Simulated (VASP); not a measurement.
Here is the system:

```yaml
crystal:
  lattice:
    - [3.05200, 0.00000, 0.00000]
    - [-1.52600, 2.64311, 0.00000]
    - [0.00000, 0.00000, 4.65934]
  atoms:
    - { symbol: W, position: [0.33333, 0.66667, 0.74463] }
    - { symbol: W, position: [0.66667, 0.33333, 0.25537] }
    - { symbol: C, position: [0.00000, 0.00000, 0.00000] }
```

These are r2SCAN meta-GGA, VASP's PBE PAW potentials (set 64) (plane waves; VASP) values and carry that method's errors. Run with 520 eV cut-off, 13×13×8 Γ-centred mesh, tetrahedra with Blöchl corrections, potentials W_sv C.

Q: Give the energies of bands 11 to 19 at the high-symmetry points, in eV from the Fermi level.

A: 
```
band      Γ      M      K      A      L      H
----  -----  -----  -----  -----  -----  -----
11    -5.77  -6.24  -7.40  -6.12  -6.62  -7.87
12    -5.77  -6.23  -5.73  -6.12  -5.65  -6.16
13    -4.42  -5.79  -4.62  -3.58  -4.31  -3.42
14    -1.57  -3.80  -3.88  -3.04  -2.98  -3.06
15    -1.49  -1.97  -3.88  -2.41  -2.75  -3.06
16    -1.49   1.51   1.02  -2.41  -0.64  -0.38
17    -1.12   2.30   1.02   1.05   0.12   0.61
18    -1.12   2.69   2.38   1.05   2.21   0.61
19     0.54   3.31   2.42   1.73   2.73   3.52
```

It has no gap at this level: it comes out as a metal or semimetal.

The structure comes from a computed database's W2C entry (P-3m1); how it stands against other phases isn't given here. It was relaxed first.
